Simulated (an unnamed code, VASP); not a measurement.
# Cross-check of TiSe2 (1T-TiSe2, 1 layer) between VASP and the unnamed code, part 2 of 2

Wanted: the spread between two codes on one cell, functional and k mesh. Of the first pair: The structure shown is the start of the unnamed-code relaxation below; VASP solves that cell, so the two are compared at the walk's first step.

VASP 6.6.1 and the unnamed code.

So far: Starting point; the unnamed code: relaxation, PBE; VASP: single point, PBE, start cell, pair 1.

### Step 3. VASP: single point, PBE, start cell, pair 1 (continued)

Level of this step: PBE, no spin polarisation; plane waves and PAW (Se, Ti_sv) (VASP).

Numbers of over 12 decimals in the logs are rounded to 6 here.

From OUTCAR (step 3):

```text
ion  position               nearest neighbor table
   1  0.667  0.333  0.407-   3 2.66   3 2.66   3 2.66
   2  0.333  0.667  0.593-   3 2.66   3 2.66   3 2.66
   3  0.000  0.000  0.500-   1 2.66   2 2.66   1 2.66   2 2.66   1 2.66   2 2.66

  LATTYP: Found a hexagonal cell.
 ALAT       =     3.5400000000
 C/A-ratio  =     5.1991350282

 Subroutine GETGRP returns: Found 12 space group operations
 (whereof 12 operations were pure point group operations)

The static configuration has the point symmetry D_3d.

 Found     19 irreducible k-points:

   k-points           NKPTS =     19   k-points in BZ     NKDIM =     19   number of bands    NBANDS=     18

   dimension x,y,z NGX =    24 NGY =   24 NGZ =  120
   dimension x,y,z NGXF=    48 NGYF=   48 NGZF=  240

   ENCUT  =  400.0 eV  29.40 Ry    5.42 a.u.   5.77  5.77 30.01*2*pi/ulx,y,z

   NELECT =      24.0000    total number of electrons

 k-points in reciprocal lattice and weights: Automatic mesh
   0.00000000  0.00000000  0.00000000       0.007
   0.08333333  0.00000000  0.00000000       0.042
   0.16666667 -0.00000000  0.00000000       0.042
   0.25000000 -0.00000000  0.00000000       0.042
   0.33333333 -0.00000000  0.00000000       0.042
   0.41666667  0.00000000  0.00000000       0.042
   0.50000000 -0.00000000  0.00000000       0.021
   0.08333333  0.08333333  0.00000000       0.042
   0.16666667  0.08333333  0.00000000       0.083
[...]
0.33333333  0.25000000  0.00000000       0.083
   0.33333333  0.33333333  0.00000000       0.014

 dipolmoment           0.000000      0.000000     -0.000000 electrons x Angstroem

 average (electrostatic) potential at core
       1 -59.9525       2 -59.9525       3 -83.8988

 E-fermi :  -2.0652

 k-point     1 :       0.0000    0.0000    0.0000
  band No.  band energies     occupation
    ...
      6     -14.7029      2.00000
      7      -6.3520      2.00000
      8      -3.6870      2.00000
      9      -3.6122      2.00000
     10      -3.6122      2.00000
     11      -1.4731      0.00001
     12      -1.4706      0.00001
     13      -1.4706      0.00001
     14      -1.3963      0.00000
     15      -1.3963      0.00000
    ...

 k-point     2 :       0.0833    0.0000    0.0000
  band No.  band energies     occupation
    ...
      7      -6.2625      2.00000
      8      -4.1073      2.00000
      9      -3.6012      2.00000
     10      -3.3041      2.00000
     11      -2.2457      1.94732
     12      -1.8952      0.06454
     13      -1.4994      0.00002
     14      -1.0530      0.00000
     15      -1.0232      0.00000
     16       0.6490      0.00000
    ...

 k-point     3 :       0.1667   -0.0000    0.0000
  band No.  band energies     occupation
    ...
      8      -4.6038      2.00000
      9      -3.5903      2.00000
     10      -3.4104      2.00000
     11      -3.1529      2.00000
     12      -2.3103      1.98525
     13      -1.6014      0.00019
     14      -0.8522      0.00000
     15      -0.7549      0.00000
     16       0.2153      0.00000
     17       0.8287      0.00000
    ...

  Total       -1.9801430     -1.9801431     -4.7624661      0.0000000     -0.0000000      0.0000000
  in kB      -15.8831128    -15.8831135    -38.2006677      0.0000000     -0.0000000      0.0000000
  external PRESSURE =     -23.3222980 kB  Pullay stress =       0.0000000 kB

  energy-cutoff  :      400.00
  volume of cell :      199.74
      direct lattice vectors                 reciprocal lattice vectors
     3.540000000  0.000000000  0.000000000     0.282485876  0.163093293  0.000000000
    -1.770000000  3.065730000  0.000000000     0.000000000  0.326186585  0.000000000
     0.000000000  0.000000000 18.404938000     0.000000000  0.000000000  0.054333245

 POSITION                                       TOTAL-FORCE (eV/Angst)
 -----------------------------------------------------------------------------------
      1.77000      1.02191      7.50000         0.000000      0.000000      1.375742
     -0.00000      2.04382     10.90494        -0.000000     -0.000000     -1.375742
      0.00000      0.00000      9.20247         0.000000      0.000000      0.000000
 -----------------------------------------------------------------------------------
    total drift:                               -0.000000     -0.000000      0.000000

  FREE ENERGIE OF THE ION-ELECTRON SYSTEM (eV)
  ---------------------------------------------------
  free  energy   TOTEN  =       -17.9812715803 eV

  energy  without entropy=      -17.9742043794  energy(sigma->0) =      -17.97773798

 vacuum level on the upper side and lower side of the slab         3.289         3.289

 total charge
# of ion       s       p       d       tot
------------------------------------------
    1        1.477   2.294   0.027   3.798
    2        1.477   2.294   0.027   3.798
    3        2.162   6.124   1.754  10.040
--------------------------------------------------
tot          5.117  10.711   1.808  17.636

[... 3 further parts left out ...]
```

This run has no spin polarisation, so a moment on Ti, if there is one, isn't seen.

### Step 4. Comparison

Known differences besides the potentials themselves: the data sets hold 44 valence electrons in the unnamed code (on its default PAW (the set named soft_2) files) and 24 in VASP; the cutoff is 420 eV in the unnamed code and 400 eV in VASP. Total energies have different zeros and are not compared.

Forces (eV/Å; atoms numbered as in POSCAR):

```csv
atom,"unnamed code x, y, z","VASP x, y, z"
Se1,"0.000, 0.000, 1.393","0.000, 0.000, 1.376"
Se2,"0.000, 0.000, -1.393","0.000, 0.000, -1.376"
Ti3,"0.000, 0.000, 0.000","0.000, 0.000, 0.000"
```

The forces differ by 7.9 meV/Å r.m.s., which is 1.2 % of the r.m.s. force of 0.649 eV/Å (both taken over all components). Where the cell holds vacuum, a pressure given here is an average over it and none of the material.

### Step 5. The unnamed code: relaxation, PBE

This run makes the geometry at which the two programs are then compared.

The structure compared here is the end of the unnamed-code relaxation.

This is the run of step 2 again, met here at its other cell.

### Step 6. VASP: single point, PBE, cell relaxed in part, pair 2

The same cell, functional, mesh and smearing now go to VASP, with its own data sets.

The input, INCAR:

```
SYSTEM = TiSe2
PREC = Accurate
ENCUT = 500
EDIFF = 1E-06
NELM = 120
ISMEAR = -1
SIGMA = 0.05
LREAL = .FALSE.
ALGO = Normal
GGA = PE
NBANDS = 18
LASPH = .TRUE.
LORBIT = 11
LWAVE = .FALSE.
LCHARG = .FALSE.
ISIF = 2
LDIPOL = .TRUE.
IDIPOL = 3
DIPOL = 0.5 0.5 0.5
LVHAR = .TRUE.
GGA_COMPAT = .FALSE.
NELMDL = -8
```

The input, POSCAR:

```
TiSe2
1.0
    3.5373569442      0.0000000000      0.0000000000
   -1.7686784721      3.0634409759      0.0000000000
    0.0000000000      0.0000000000     18.4049375912
Se Ti
2 1
Direct
    0.6666666667      0.3333333333      0.4158074711
    0.3333333333      0.6666666667      0.5841925222
    0.0000000000      0.0000000000      0.5000000067
```

The input, KPOINTS:

```
Automatic mesh
0
Gamma
12 12 1
0 0 0
```

Potentials, in the order of the species: Se and Ti_sv (PBE family, release 64).

Run with:

```sh
> mpirun -np 1 vasp_std
```

What it wrote:

```text
[... set-up lines as in an earlier step ...]
 entering main loop
       N       E                     dE             d eps       ncg     rms          rms(c)
DAV:   1     0.167894094836E+03    0.16789E+03   -0.11111E+04   828   0.105E+03
DAV:   2     0.290630748533E+01   -0.16499E+03   -0.16119E+03   846   0.254E+02
DAV:   3    -0.200926955644E+02   -0.22999E+02   -0.22359E+02  1184   0.848E+01
DAV:   4    -0.212944976974E+02   -0.12018E+01   -0.11994E+01   924   0.184E+01
[...]
DAV:  24    -0.182004976193E+02   -0.12927E-04   -0.14040E-06   668   0.481E-03    0.774E-04
DAV:  25    -0.182004994939E+02   -0.18746E-05   -0.98577E-08   584   0.150E-03    0.611E-04
DAV:  26    -0.182005003497E+02   -0.85576E-06   -0.60353E-08   530   0.916E-04
   1 F= -.18200500E+02 E0= -.18196580E+02  d E =-.784156E-02
```

OUTCAR, selected parts (step 6):

```text
  Total        0.0537919      0.0537919      0.0485659      0.0000000     -0.0000000      0.0000000
  in kB        0.4321203      0.4321203      0.3901387      0.0000000     -0.0000000      0.0000000
  external PRESSURE =       0.4181264 kB  Pullay stress =       0.0000000 kB

 POSITION                                       TOTAL-FORCE (eV/Angst)
 -----------------------------------------------------------------------------------
      1.76868      1.02115      7.65291        -0.000000     -0.000000     -0.019025
     -0.00000      2.04229     10.75203         0.000000      0.000000      0.019025
      0.00000      0.00000      9.20247         0.000000      0.000000      0.000000
 -----------------------------------------------------------------------------------
    total drift:                                0.000000     -0.000000     -0.000232

  FREE ENERGIE OF THE ION-ELECTRON SYSTEM (eV)
  ---------------------------------------------------
  free  energy   TOTEN  =       -18.2005003497 eV

  energy  without entropy=      -18.1926587860  energy(sigma->0) =      -18.19657957

[... 1 part as in an earlier step ...]

[... 2 further parts left out ...]
[key lines of the parts left out:]
E-fermi :  -2.0679
```

### Step 7. Side by side

What differs besides the data sets and the points named for the pairs above, as far as they apply: the data sets hold 44 valence electrons in the unnamed code (on its default PAW (the set named soft_2) files) and 24 in VASP; the cutoff is 420 eV in the unnamed code and 500 eV in VASP; the unnamed code's pressure holds a Pulay correction, VASP's none. Total energies have different zeros and are not compared.

The two programs side by side:

```csv
quantity,unnamed code,VASP,difference
pressure (GPa),0.02,0.04,-0.03
"work function, lower of the two faces (eV)",5.35,5.35,0.00
"work function, higher of the two faces (eV)",5.35,5.35,0.00
```

The largest component of a force difference here is 17 meV/Å. Where the cell holds vacuum, a pressure given here is an average over it and none of the material.

### Step 8. What came out

```json
{"r.m.s. force difference (single point, PBE, start cell, pair 1)": "1.2 % of the r.m.s. force", "difference in work function, lower of the two faces (single point, PBE, cell relaxed in part, pair 2)": "-0.0021 eV", "r.m.s. force difference (single point, PBE, cell relaxed in part, pair 2)": "7.8 meV/Å"}
```

The r.m.s. force difference is 7.8 meV/Å (single point, PBE, cell relaxed in part, pair 2), within the 12 meV/Å picked in this series as the mark of a large difference. The data sets hold unlike numbers of valence electrons (44 in the unnamed code and 24 in VASP), so part of the differences may come from the potentials. How closely two codes agree says nothing of how well the functional describes the real material.

[Lines on the potential files, build, host, timing and source positions are cut from VASP's logs without a mark.]

[Logs are printed without paths, hosts, clocks, repeated set-up lines and the standing remarks that a program may print on its own settings, such as how far it seeks lower states.]

[Hosts, paths, dates, database ids (printed as entryN), source tags and the programs' standing remarks are cut or masked in the printed files.]

[VASP runs that did not converge can be left out without a line of their own.]
